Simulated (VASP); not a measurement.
Calculation: revPBE GGA, VASP's PBE PAW potentials (set 64) (plane waves; VASP).

A VASP calculation is set up with these files.

### INCAR
```
LCHARG=.False.
ISPIN=2   ! spin-polarised
SYSTEM=MnSb
LASPH=.True.
LMAXMIX=4   ! l cut-off of mixed one-centre charges
LWAVE=.False.
ALGO=Normal   ! blocked Davidson
LREAL=.False.   ! projection in real space or not
EDIFF=1E-6   ! SCF stop (eV)
LORBIT=10
PREC=Accurate
IBRION=2   ! conjugate gradients
EDIFFG=-0.02   ! ionic stop
NSW=60   ! most ionic steps
GGA=RE
NELM=100   ! most electronic steps
SIGMA=0.1
MAGMOM=3.6 3.6 0.0 0.0
ENCUT=520
ISMEAR=1   ! Methfessel-Paxton
ISIF=3
```

POSCAR:
```
MnSb
1
    2.0632883306    -3.5737203014     0.0000000000
    2.0632883306     3.5737203014     0.0000000000
   -0.0000000000     0.0000000000     5.7129318558
Mn Sb
2 2
Direct
  0.0000000000   0.0000000000   0.5000000000
  0.0000000000   0.0000000000   0.0000000000
  0.3333330000   0.6666670000   0.2500000000
  0.6666670000   0.3333330000   0.7500000000
```

**KPOINTS**
```
Regular mesh
0
G
8 8 5
```

POTCAR, in this order: Mn_pv Sb (PBE.64 set). Program: vasp_std.

The run wrote:

### OUTCAR
```
 ion  position               nearest neighbor table
   1  0.000  0.000  0.500-   3 2.78   4 2.78   4 2.78   3 2.78   4 2.78   3 2.78   2 2.86   2 2.86
  LATTYP: Found a hexagonal cell.
 ALAT       =     4.1265767323
 C/A-ratio  =     1.3844239975
 Subroutine PRICEL returns:
 Original cell was already a primitive cell.
 Subroutine GETGRP returns: Found 24 space group operations
The static configuration has the point symmetry D_3d.
 The point group associated with its full space group is D_6h.
The dynamic configuration has the point symmetry D_3d.
The overall configuration has the point symmetry D_3d.
 Subroutine INISYM returns: Found 24 space group operations
 Subroutine IBZKPT returns following result:
 Found     30 irreducible k-points:

 Following reciprocal coordinates:
            Coordinates               Weight
  0.000000  0.000000  0.000000      1.000000
  0.125000 -0.000000  0.000000      6.000000
  0.250000 -0.000000  0.000000      6.000000
  0.375000 -0.000000  0.000000      6.000000
  0.500000 -0.000000  0.000000      3.000000
  0.125000  0.125000  0.000000      6.000000
  0.250000  0.125000  0.000000     12.000000
...
```

**OSZICAR**
```
       N       E                     dE             d eps       ncg     rms          rms(c)
DAV:   1     0.312910265107E+03    0.31291E+03   -0.19053E+04  3496   0.138E+03
DAV:   2    -0.978611619313E+01   -0.32270E+03   -0.31179E+03  3224   0.382E+02
DAV:   3    -0.264192087578E+02   -0.16633E+02   -0.16118E+02  3792   0.948E+01
DAV:   4    -0.267933593186E+02   -0.37415E+00   -0.37262E+00  3440   0.136E+01
DAV:   5    -0.268009695172E+02   -0.76102E-02   -0.76091E-02  3604   0.230E+00    0.144E+01
DAV:   6    -0.280624898551E+02   -0.12615E+01   -0.29684E+01  3390   0.543E+01    0.196E+01
DAV:   7    -0.250088055968E+02    0.30537E+01   -0.11394E+01  3256   0.375E+01    0.586E+00
DAV:   8    -0.251094540427E+02   -0.10065E+00   -0.66372E-01  3316   0.450E+00    0.273E+00
DAV:   9    -0.251000059636E+02    0.94481E-02   -0.17798E-01  3332   0.358E+00    0.125E+00
DAV:  10    -0.251045342110E+02   -0.45282E-02   -0.16033E-02  3306   0.963E-01    0.729E-01
DAV:  11    -0.251057636274E+02   -0.12294E-02   -0.30387E-03  3634   0.457E-01    0.347E-01
DAV:  12    -0.251059957796E+02   -0.23215E-03   -0.11779E-03  3632   0.278E-01    0.121E-01
DAV:  13    -0.251060193308E+02   -0.23551E-04   -0.11176E-04  3336   0.719E-02    0.716E-02
DAV:  14    -0.251060436373E+02   -0.24307E-04   -0.85006E-05  3426   0.677E-02    0.254E-02
DAV:  15    -0.251060441292E+02   -0.49186E-06   -0.34347E-06  3236   0.167E-02
   1 F= -.25106044E+02 E0= -.25105718E+02  d E =-.251060E+02  mag=     6.6519
       N       E                     dE             d eps       ncg     rms          rms(c)
DAV:   1    -0.251149595974E+02   -0.89160E-02   -0.23929E-01  3218   0.365E+00    0.657E-01
DAV:   2    -0.251094060283E+02    0.55536E-02   -0.85806E-03  3382   0.924E-01    0.357E-01
DAV:   3    -0.251081631271E+02    0.12429E-02   -0.29060E-03  3576   0.428E-01    0.252E-01
DAV:   4    -0.251078599822E+02    0.30314E-03   -0.13397E-03  3306   0.394E-01    0.817E-02
DAV:   5    -0.251078473084E+02    0.12674E-04   -0.11680E-04  3276   0.110E-01    0.374E-02
DAV:   6    -0.251078514752E+02   -0.41667E-05   -0.13303E-05  3472   0.261E-02    0.174E-02
DAV:   7    -0.251078540220E+02   -0.25468E-05   -0.36619E-06  3098   0.123E-02    0.659E-03
DAV:   8    -0.251078544072E+02   -0.38520E-06   -0.70144E-07  1614   0.867E-03
   2 F= -.25107854E+02 E0= -.25107574E+02  d E =-.181028E-02  mag=     6.6408
       N       E                     dE             d eps       ncg     rms          rms(c)
DAV:   1    -0.251198446611E+02   -0.11991E-01   -0.37024E-01  3214   0.454E+00    0.824E-01
DAV:   2    -0.251111274245E+02    0.87172E-02   -0.13281E-02  3392   0.115E+00    0.444E-01
DAV:   3    -0.251091532657E+02    0.19742E-02   -0.44695E-03  3568   0.515E-01    0.305E-01
DAV:   4    -0.251087394659E+02    0.41380E-03   -0.19609E-03  3320   0.474E-01    0.102E-01
DAV:   5    -0.251087199448E+02    0.19521E-04   -0.17825E-04  3278   0.138E-01    0.475E-02
DAV:   6    -0.251087243078E+02   -0.43630E-05   -0.21286E-05  3508   0.329E-02    0.222E-02
DAV:   7    -0.251087273532E+02   -0.30454E-05   -0.60564E-06  3372   0.159E-02    0.818E-03
DAV:   8    -0.251087278762E+02   -0.52304E-06   -0.10296E-06  1630   0.100E-02
   3 F= -.25108728E+02 E0= -.25108538E+02  d E =-.268375E-02  mag=     6.6254
```

File OUTCAR:
```
------------------------ aborting loop because EDIFF is reached ----------------------------------------
  FORCE on cell =-STRESS in cart. coord.  units (eV):
  Direction    XX          YY          ZZ          XY          YZ          ZX
  --------------------------------------------------------------------------------------
  Total       -0.0004973     -0.0004973     -0.0120183     -0.0000000     -0.0000000      0.0000000
  in kB       -0.0094756     -0.0094756     -0.2290016     -0.0000000     -0.0000000      0.0000000
  external PRESSURE =      -0.0826510 kB  Pullay stress =       0.0000000 kB
  volume of cell :       84.08
      direct lattice vectors                 reciprocal lattice vectors
     2.071778869 -3.588426347  0.000000000     0.241338498 -0.139336843  0.000000000
     2.071778869  3.588426347  0.000000000     0.241338498  0.139336843  0.000000000
    -0.000000000  0.000000000  5.655076207    -0.000000000  0.000000000  0.176832277
 POSITION                                       TOTAL-FORCE (eV/Angst)
 -----------------------------------------------------------------------------------
     -0.00000      0.00000      2.82754         0.000000     -0.000000      0.000000
      0.00000      0.00000      0.00000         0.000000     -0.000000      0.000000
      2.07178      1.19614      1.41377         0.000000      0.000000     -0.000000
      2.07178     -1.19614      4.24131        -0.000000     -0.000000     -0.000000
 -----------------------------------------------------------------------------------
    total drift:                                0.000000     -0.000000      0.000000
  FREE ENERGIE OF THE ION-ELECTRON SYSTEM (eV)
  ---------------------------------------------------
  free  energy   TOTEN  =       -25.1087278762 eV

  energy  without entropy=      -25.1081579753  energy(sigma->0) =      -25.10853791

 total charge

# of ion       s       p       d       tot
------------------------------------------
    1        0.276   6.218   5.039  11.534
    2        0.276   6.218   5.039  11.534
    3        1.134   1.271   0.044   2.450
    4        1.134   1.271   0.044   2.450
--------------------------------------------------
tot          2.822  14.980  10.166  27.968

 magnetization (x)

# of ion       s       p       d       tot
------------------------------------------
    1        0.035   0.029   3.303   3.366
    2        0.035   0.029   3.303   3.366
    3        0.008  -0.148   0.006  -0.134
    4        0.008  -0.148   0.006  -0.134
--------------------------------------------------
tot          0.086  -0.239   6.618   6.465

 reached required accuracy - stopping structural energy minimisation
```
(Selected blocks of OUTCAR.)

CONTCAR:
```
MnSb
   1.00000000000000
     2.0717788693386812   -3.5884263468930193    0.0000000000000000
     2.0717788693386812    3.5884263468930193    0.0000000000000000
    -0.0000000000000000    0.0000000000000000    5.6550762068559681
  Mn              Sb
     2     2
Direct
     0.0000000000000000    0.0000000000000000    0.5000000000000000
     0.0000000000000000    0.0000000000000000    0.0000000000000000
     0.3333330000000032    0.6666669999999968    0.2500000000000000
     0.6666669999999968    0.3333330000000032    0.7500000000000000
```

The moments were started parallel, and other spin orders were not tried in this run.

The compound is MnSb in the NiAs type structure. This run relaxes it. Symmetry was kept, so distortions that lower it aren't found. The start is the result of an earlier pass.
